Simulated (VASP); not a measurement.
ZnF₂ (rutile) is relaxed at rising pressure, each step from the one before. Symmetry mostly holds the structure type, and other phases were not tried. The k-mesh is the same at every pressure.

Relaxed cell at 0 GPa:

```
CELL_PARAMETERS angstrom
      4.72006     0.00000     0.00000
      0.00000     4.72006     0.00000
      0.00000     0.00000     3.14009
ATOMIC_POSITIONS crystal
  Zn 0.00000 0.00000 0.00000
  Zn 0.50000 0.50000 0.50000
  F  0.30359 0.30359 0.00000
  F  0.80359 0.19641 0.50000
  F  0.19641 0.80359 0.50000
  F  0.69641 0.69641 0.00000
```

All values below come from PBEsol GGA, VASP's PBE PAW potentials (set 64) (plane waves; VASP 6.6.1). Settings: 620 eV cut-off, 5×5×7 Γ-centred mesh, Gaussian smearing of 0.050 eV, potentials Zn F.

```tsv
P (GPa)	V (Å³/atom)	H − H(0) (eV/atom)	space group	gap on the mesh (eV)	k-mesh
0	11.66	0.000	P4_2/mnm	3.35	5×5×7
5	11.19	0.357	P4_2/mnm	3.37	5×5×7
10	10.81	0.702	P4_2/mnm	3.41	5×5×7
20	10.22	1.359	P4_2/mnm	3.49	5×5×7
30	9.77	1.984	P4_2/mnm	3.56	5×5×7
45	9.23	2.874	P4_2/mnm	3.68	5×5×7
```

Pressures at which the relaxation failed are left out.
